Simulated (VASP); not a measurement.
# LaAlH6 (P1) in VASP: single point with PBEsol

Aim: the single point of LaAlH6 with PBEsol.

All numbers are computed with VASP 6.6.1; they aren't measurements. Logs are shortened: lines on timing, memory, paths and dates and some standing lists are left out, and cuts for length are marked.

### Step 1. The cell of the first run

The typed cell holds 8 atoms: a = 4.176 Å, b = 3.601 Å, c = 5.469 Å, α = 89.99°, β = 97.66°, γ = 64.50°.

### Step 2. Single point, PBEsol

INCAR reads:

```
  PREC = Accurate
  ENCUT = 500
  EDIFF = 1E-6
  ISMEAR = -1
  SIGMA = 0.05
  LREAL = F
  LASPH = T
  NELM = 200
  ALGO = Normal
  ISIF = 2
  LWAVE = F
  LCHARG = F
  GGA = PS
  NBANDS = 20
  GGA_COMPAT = F
  LMAXMIX = 6
```

KPOINTS reads:

```
regular mesh
0
Gamma
  6 6 4
```

POSCAR reads:

```
LaAlH6
1.0
    4.0797238892      0.8518404627     -0.2582947911
    0.8587198595      3.4965594632      0.0310245772
   -0.4121528875      0.0537350085      5.4531103603
La H Al
1 6 1
Direct
    0.5601109135      0.5363896899      0.4359803508
    0.2565256657      0.6881253338      0.0186128393
   -0.0396151163     -0.1636253993      0.5419890843
    0.1259898085      0.2533103662      0.2814198992
    0.4043026723      0.1142334394      0.6937396681
    0.6444548133     -0.0056385348      0.1543673699
   -0.1985072825      0.4156069501      0.8512703674
    0.2294354150      0.2016105540     -0.0348639246
```

Potentials or basis: VASP PAW PBE potentials, release 64 (La, H, Al).

Command:

```
> cat potpaw_PBE.64/La/POTCAR potpaw_PBE.64/H/POTCAR potpaw_PBE.64/Al/POTCAR > POTCAR
> mpirun -np 1 vasp_std > vasp.out
```

OUTCAR:

```text
PREC = Accurate
   ENCUT = 500
   EDIFF = 1E-6
   ISMEAR = -1
   LREAL = F
   LASPH = T
   NELM = 200
   ISIF = 2
   GGA = PS

 ion  position               nearest neighbor table
   1  0.560  0.536  0.436-   8 3.24   8 3.24
   2  0.257  0.688  0.019-   8 1.82   8 1.82
   3  0.960  0.836  0.542-
   4  0.126  0.253  0.281-   8 1.83
   5  0.404  0.114  0.694-   8 1.71
   6  0.644  0.994  0.154-   8 1.74
   7  0.801  0.416  0.851-   8 1.64
   8  0.229  0.202  0.965-   7 1.64   5 1.71   6 1.74   2 1.82   2 1.82   4 1.83   1 3.24   1 3.24

  LATTYP: Found a triclinic cell.
 ALAT       =     4.1776920959
 B/A-ratio  =     0.8618624248
 C/A-ratio  =     1.3090786880
 COS(alpha) =     0.0001596751
 COS(beta)  =     0.1333778790
 COS(gamma) =     0.4314835214

  Lattice vectors:

 A1 = (   3.2210040297,  -2.6447190005,  -0.2893193683)
 A2 = (  -0.8587198595,  -3.4965594632,  -0.0310245772)
 A3 = (   0.4121528875,  -0.0537350085,  -5.4531103603)

Analysis of symmetry for initial positions (statically):
=====================================================================
 Subroutine PRICEL returns:
 Original cell was already a primitive cell.

 Routine SETGRP: Setting up the symmetry group for a
 triclinic supercell.

 Subroutine GETGRP returns: Found  1 space group operations
 (whereof  1 operations were pure point group operations)
 out of a pool of  2 trial point group operations.

The static configuration has the point symmetry C_1 .

Analysis of symmetry for dynamics (positions and initial velocities):
=====================================================================
 Subroutine PRICEL returns:
 Original cell was already a primitive cell.

 Routine SETGRP: Setting up the symmetry group for a
 triclinic supercell.

 Subroutine GETGRP returns: Found  1 space group operations
 (whereof  1 operations were pure point group operations)
 out of a pool of  2 trial point group operations.

The dynamic configuration has the point symmetry C_1 .

 Subroutine INISYM returns: Found  1 space group operations
 (whereof  1 operations are pure point group operations),
 and found     1 'primitive' translations

----------------------------------------------------------------------------------------

[... 100 lines left out ...]
   LSORBIT =      F    spin-orbit coupling
   LASPH  =      T    aspherical Exc in radial PAW
   ENCUT  =  500.0 eV  36.75 Ry    6.06 a.u.   7.61  6.56  9.97*2*pi/ulx,y,z
   NELM   =    200;   NELMIN=  2; NELMDL= -5     # of ELM steps
   EDIFF  = 0.1E-05   stopping-criterion for ELM
   LREAL  =      F    real-space projection
   EDIFFG = 0.1E-04   stopping-criterion for IOM
   NSW    =      0    number of steps for IOM
   IBRION =     -1    ionic relax: 0-MD 1-quasi-New 2-CG
   NFREE  =      0    steps in history (QN), initial steepest desc. (CG)
   ISIF   =      2    stress and relaxation
   ISYM   =      2    0-nonsym 1-usesym 2-fastsym
   POTIM  = 0.5000    time-step for ionic-motion
   TEBEG  =    0.0;   TEEND  =   0.0 temperature during run
   PSTRESS=    0.0 pullay stress
   NELECT =      20.0000    total number of electrons
   NUPDOWN=      -1.0000    fix difference up-down
   EMIN   =  10.00;   EMAX   =-10.00  energy-range for DOS
   EFERMI =   0.00;   METHOD = LEGACY
   ISMEAR =    -1;   SIGMA  =   0.05  broadening in eV -4-tet -1-fermi 0-gaus
   EFERMI_NEDOS =   21; number of points for ismear=-14 and -15
   IALGO  =     38    algorithm
   IMIX   =      4    mixing-type and parameters
     AMIX     =   0.40;   BMIX     =  1.00
     AMIX_MAG =   1.60;   BMIX_MAG =  1.00
  volume/ion in A,a.u.               =       9.17        61.91
  Fermi-wavevector in a.u.,A,eV,Ry     =   1.061346  2.005653 15.326360  1.126456
  Thomas-Fermi vector in A             =   2.196759
   LORBIT       =      0    0 simple, 1 ext, 2 COOP (PROOUT), +10 PAW based schemes
   GGA     = PS    functional components
   LHFCALC =     F    Hartree Fock is set to
   AEXX    =    0.0000 exact exchange contribution
   IVDW    =     0    specifies the selected vdW correction
   LEPSILON=     F    determine dielectric tensor
   LRPA    =     F    only Hartree local field effects (RPA)
 non-spin polarized calculation
  energy-cutoff  :      500.00
  volume of cell :       73.40
 maximum number of plane-waves:      1878
   NGX = 15   NGY = 13   NGZ = 19

 number of electron      20.0000002 magnetization

 Free energy of the ion-electron system (eV)
  ---------------------------------------------------
  ext. energy  EPLUGINS =         0.00000000
  ---------------------------------------------------
  free energy    TOTEN  =       -31.74485264 eV

  energy without entropy =      -31.74485264  energy(sigma->0) =      -31.74485264

 E-fermi :   5.0507     XC(G=0):  -9.8738

 val. band max:        4.0197208302   @ k =   0.1667   0.0000   0.2500
 cond. band min:       6.1957266895   @ k =   0.0000   0.0000   0.5000
 fundamental gap:      2.1760058593
 Fermi energy:         5.0507284312

 k-point     1 :       0.0000    0.0000    0.0000
  band No.  band energies     occupation
      1     -26.8207      2.00000
      2     -10.8730      2.00000
      3     -10.3329      2.00000
      4     -10.0243      2.00000
      5      -4.1123      2.00000
      6       0.5779      2.00000
[... 541 lines left out ...]
     19       8.6086      0.00000
     20      10.4815      0.00000

 [... further k-points ...]
[... 5 lines left out ...]
  --------------------------------------------------------------------------------------
  -------------------------------------------------------------------------------------
  Total       -0.0784472     -0.1010028     -0.0876240      0.0074459     -0.0035982      0.0037824
  in kB       -1.7123973     -2.2047560     -1.9127143      0.1625337     -0.0785444      0.0825640
  external PRESSURE =      -1.9432892 kB  Pullay stress =       0.0000000 kB

 VOLUME and BASIS-vectors are now :
 -----------------------------------------------------------------------------
  energy-cutoff  :      500.00
  volume of cell :       73.40
      direct lattice vectors                 reciprocal lattice vectors
     4.079723889  0.851840463 -0.258294791     0.259754986 -0.063973005  0.020262997
     0.858719859  3.496559463  0.031024577    -0.063476785  0.301653626 -0.007770153
    -0.412152888  0.053735009  5.453110360     0.012664827 -0.004746387  0.184385576

 POSITION                                       TOTAL-FORCE (eV/Angst)
 -----------------------------------------------------------------------------------
      2.56602      2.37607      2.24942         0.000924     -0.000291     -0.002214
      1.62979      2.62559      0.05659         0.000398     -0.000281      0.002964
      4.41293      3.77165      2.73341        -0.000696     -0.000035     -0.001569
      0.61554      1.00816      1.50993        -0.000653      0.000265      0.001416
      1.46161      0.78110      3.68215         0.001962     -0.000335     -0.001426
      3.41945      4.03411      0.70617        -0.000875      0.000086      0.003771
      3.27591      2.18168      4.44794        -0.004725      0.001160     -0.004156
      0.71138      0.95225      5.20999         0.003665     -0.000570      0.001213
 -----------------------------------------------------------------------------------
    total drift:                                0.000143     -0.000014      0.000141

  FREE ENERGIE OF THE ION-ELECTRON SYSTEM (eV)
  ---------------------------------------------------
  free  energy   TOTEN  =       -31.7448526442 eV

  energy  without entropy=      -31.7448526441  energy(sigma->0) =      -31.74485264
```

stdout:

```text
POSCAR found type information on POSCAR LaH Al
 POSCAR found :  3 types and       8 ions
 scaLAPACK will be used
 -----------------------------------------------------------------------------
|                                                                             |
|                                                                             |
|     You enforced a specific xc type in the INCAR file but a different       |
|     I HOPE YOU KNOW WHAT YOU ARE DOING!                                     |
|                                                                             |
 -----------------------------------------------------------------------------

 LDA part: xc-table for (Slater+PW92), standard interpolation
 POSCAR, INCAR and KPOINTS ok, starting setup
 FFT: planning ... GRIDC
 FFT: planning ... GRID_SOFT
 FFT: planning ... GRID
 WAVECAR not read
 entering main loop
```

Run time: 3.6 min. Hardware: 1 thread of Intel Xeon 8259CL, shared host; peak memory 0.27 GiB.

Results:

```yaml
Free_energy: -31.7449 eV
Pressure: -0.2 GPa
Largest_force: 0.006 eV/Å
Band_gap_on_the_k_mesh: 2.18 eV (least direct gap 2.36 eV)
```

Forces on the atoms (eV/Å):
```
La   0.001  0.000 -0.002
H    0.000  0.000  0.003
H   -0.001  0.000 -0.002
H   -0.001  0.000  0.001
H    0.002  0.000 -0.001
H   -0.001  0.000  0.004
H   -0.005  0.001 -0.004
Al   0.004 -0.001  0.001
```

Levels at points of the mesh, in eV from the valence-band top:
```tsv
k point	band 8	band 9	band 10	band 11	band 12	band 13
(0.00, 0.00, 0.00)	-1.25	-0.24	-0.04	2.60	3.57	3.60
(0.50, 0.00, 0.00)	-2.22	-1.13	-0.43	3.61	3.92	4.05
(0.00, 0.50, 0.00)	-2.71	-1.67	-0.49	2.74	3.43	3.84
(0.50, 0.50, 0.00)	-2.71	-1.67	-0.48	2.74	3.43	3.84
(0.00, 0.00, 0.50)	-0.88	-0.50	-0.18	2.18	3.54	3.72
(0.50, 0.00, 0.50)	-1.86	-1.03	-0.37	3.09	3.43	4.04
(0.00, 0.50, 0.50)	-2.47	-1.67	-0.02	3.22	3.38	3.84
(0.50, 0.50, 0.50)	-2.48	-1.67	-0.02	3.22	3.38	3.84
```

Caveat: the PAW data sets were made with another functional, which shifts forces and pressure a little; spin-orbit coupling is left out, which moves the levels of the heavy elements.
